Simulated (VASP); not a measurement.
All values below come from PBEsol GGA, VASP's PBE PAW potentials (set 64) (plane waves; VASP).

Input for VASP

File KPOINTS:
```
Automatic mesh
0
Gamma
7 7 5
0 0 0
```

### INCAR
```
# general
SYSTEM             =GaN
PREC               =Accurate
ENCUT              =620
LREAL              =F
LASPH              =T

# electronic loop
EDIFF              =1E-6
NELM               =100
ALGO               =Normal
LMAXMIX            =4

# smearing
ISMEAR             =0
SIGMA              =0.05

# functional
GGA                =PS

# ions
IBRION             =2
NSW                =30
ISIF               =3
EDIFFG             =-0.01

# output
LWAVE              =F
LCHARG             =F

# other
LATTICE_CONSTRAINTS=.FALSE. .FALSE. .TRUE.
```

**POSCAR**
```
GaN
1
    3.1799363199     0.0000000000     0.0000000000
    0.0000000000     3.1799363199     0.0000000000
    0.0000000000     0.0000000000     4.4924819219
Ga N
2 2
Direct
  0.0000000000   1.0000000000   0.0000000000
  0.5000000000   0.5000000000   0.5000000000
  0.5000000000   0.0000000000   0.2500000000
  1.0000000000   0.5000000000   0.7500000000
```

POTCAR, in this order: Ga_d N (PBE.64 set). Program: vasp_std.

Output of the run:

File OSZICAR:
```
       N       E                     dE             d eps       ncg     rms          rms(c)
DAV:   1     0.292788905219E+03    0.29279E+03   -0.20604E+04  1432   0.337E+03
DAV:   2     0.983631306444E+01   -0.28295E+03   -0.27420E+03  1430   0.573E+02
DAV:   3    -0.281771830345E+02   -0.38013E+02   -0.37626E+02  1518   0.167E+02
DAV:   4    -0.298614905973E+02   -0.16843E+01   -0.16783E+01  1846   0.369E+01
DAV:   5    -0.298887128021E+02   -0.27222E-01   -0.27215E-01  1492   0.430E+00    0.102E+01
DAV:   6    -0.262203506755E+02    0.36684E+01   -0.13101E+01  2434   0.580E+01    0.305E+00
DAV:   7    -0.262960272193E+02   -0.75677E-01   -0.15532E+00  1350   0.110E+01    0.260E+00
DAV:   8    -0.262752219506E+02    0.20805E-01   -0.31333E-01  2334   0.839E+00    0.101E+00
DAV:   9    -0.262484208887E+02    0.26801E-01   -0.12612E-01  2292   0.614E+00    0.293E-01
DAV:  10    -0.262492964455E+02   -0.87556E-03   -0.64197E-03  1406   0.864E-01    0.119E-01
DAV:  11    -0.262492181449E+02    0.78301E-04   -0.83369E-04  1984   0.573E-01    0.189E-02
DAV:  12    -0.262492251892E+02   -0.70443E-05   -0.13665E-04  1444   0.940E-02    0.102E-02
DAV:  13    -0.262492243378E+02    0.85134E-06   -0.17033E-05  1924   0.979E-02    0.158E-03
DAV:  14    -0.262492244803E+02   -0.14248E-06   -0.17017E-06  1050   0.263E-02
   1 F= -.26249224E+02 E0= -.26249224E+02  d E =-.262492E+02
```

**OUTCAR**
```
------------------------ aborting loop because EDIFF is reached ----------------------------------------
  FORCE on cell =-STRESS in cart. coord.  units (eV):
  Direction    XX          YY          ZZ          XY          YZ          ZX
  --------------------------------------------------------------------------------------
  Total       -0.0381941     -0.0381941     -0.0069980      0.0000000      0.0000000      0.0000000
  in kB       -1.3470514     -1.3470514     -0.2468088      0.0000000      0.0000000      0.0000000
  external PRESSURE =      -0.9803039 kB  Pullay stress =       0.0000000 kB
  volume of cell :       45.43
      direct lattice vectors                 reciprocal lattice vectors
     3.179936320  0.000000000  0.000000000     0.314471706  0.000000000  0.000000000
     0.000000000  3.179936320  0.000000000     0.000000000  0.314471706  0.000000000
     0.000000000  0.000000000  4.492481922     0.000000000  0.000000000  0.222594107
  FREE ENERGIE OF THE ION-ELECTRON SYSTEM (eV)
  ---------------------------------------------------
  free  energy   TOTEN  =       -26.2492244803 eV

  energy  without entropy=      -26.2492244803  energy(sigma->0) =      -26.24922448

 reached required accuracy - stopping structural energy minimisation
```
(Selected blocks of OUTCAR.)

OUTCAR:
```
 val. band max:        5.2362098751   @ k =   0.0000   0.0000   0.0000

 cond. band min:       6.9649575472   @ k =   0.0000   0.0000   0.0000


 Fermi energy:         5.4439295509

 k-point     1 :       0.0000    0.0000    0.0000
  band No.  band energies     occupation
      1     -10.7654      2.00000
      2      -9.6134      2.00000
      3      -8.1782      2.00000
      4      -8.1782      2.00000
      5      -8.1771      2.00000
      6      -8.0953      2.00000
      7      -7.8624      2.00000
      8      -7.8624      2.00000
      9      -7.8449      2.00000
     10      -7.8449      2.00000
     11      -7.7649      2.00000
     12      -6.1634      2.00000
     13      -0.9714      2.00000
     14       2.4666      2.00000
     15       2.4666      2.00000
     16       5.2315      2.00000
     17       5.2315      2.00000
     18       5.2362      2.00000
     19       6.9650      0.00000
     20       8.4546      0.00000
     21      11.8273      0.00000
     22      15.4819      0.00000

 k-point     2 :       0.1429    0.0000    0.0000
  band No.  band energies     occupation
      1     -10.6113      2.00000
      2      -9.6143      2.00000
      3      -8.1620      2.00000
      4      -8.1535      2.00000
      5      -8.1288      2.00000
      6      -8.0756      2.00000
      7      -7.8944      2.00000
      8      -7.8791      2.00000
      9      -7.8519      2.00000
     10      -7.8411      2.00000
     11      -7.7799      2.00000
     12      -6.0615      2.00000
     13      -0.8520      2.00000
     14       1.6484      2.00000
     15       2.6524      2.00000
     16       3.9309      2.00000
     17       4.8848      2.00000
     18       5.1690      2.00000
     19       8.0497      0.00000
     20       9.1980      0.00000
     21      12.4250      0.00000
     22      14.8258      0.00000

 k-point     3 :       0.2857    0.0000    0.0000
  band No.  band energies     occupation
      1     -10.2408      2.00000
...
```

The compound is GaN in the zinc blende structure, a metastable form; wurtzite is the usual one. This cell is a film held at an in-plane strain of +0 % and +0 %.
